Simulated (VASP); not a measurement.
An input for Quantum ESPRESSO's pw.x (written as the equivalent of a VASP run, and not itself run):

```
&CONTROL
  calculation = 'scf'
  pseudo_dir = './pseudo'
  outdir = './out'
  tprnfor = .true.
  tstress = .true.
/
&SYSTEM
  ibrav = 0
  nat = 2
  ntyp = 1
  ecutwfc = 72
  occupations = 'smearing'
  smearing = 'methfessel-paxton'
  degauss = 0.00735
  input_dft = 'pbe'
/
&ELECTRONS
  conv_thr = 7.3e-09
  electron_maxstep = 100
/
ATOMIC_SPECIES
  Re 186.207 Re.upf
CELL_PARAMETERS angstrom
     1.3861267   -2.4008417   -0.0000000
     1.3861267    2.4008417    0.0000000
     0.0000000    0.0000000    4.4856314
ATOMIC_POSITIONS crystal
  Re   0.3603868  0.6937208  0.2500000
  Re   0.6666670  0.3333330  0.7500000
K_POINTS automatic
  14 14 8 0 0 0
```

Task: Write the VASP files for the same calculation (PBE).

Result: One answer among several that fit: 
File KPOINTS:
```
Automatic mesh
0
Gamma
14 14 8
0 0 0
```

### POSCAR
```
Re
1
    1.3861266704    -2.4008417029    -0.0000000000
    1.3861266704     2.4008417029     0.0000000000
    0.0000000000     0.0000000000     4.4856314381
Re
2
Direct
  0.3603868045   0.6937208045   0.2500000000
  0.6666670000   0.3333330000   0.7500000000
```

### INCAR
```
SYSTEM = Re
PREC = Accurate
ENCUT = 480
EDIFF = 1E-7
NELM = 100
ALGO = Normal
LREAL = .FALSE.
LASPH = .TRUE.
ISMEAR = 1
SIGMA = 0.1
GGA = PE
LMAXMIX = 6
LWAVE = .FALSE.
LCHARG = .FALSE.
ISIF = 2
```

POTCAR, in this order: Re (PBE.64 set). Program: vasp_std.

Limits of the translation: the potentials are each code's own (VASP's PAW set, PseudoDojo norm-conserving files in pw.x), so ENCUT and ecutwfc are chosen apart and not converted; conv_thr bounds pw.x's estimated SCF error, while EDIFF bounds the energy change between steps.

The compound is Re in the hcp structure. This cell was strained or had an atom moved on purpose.
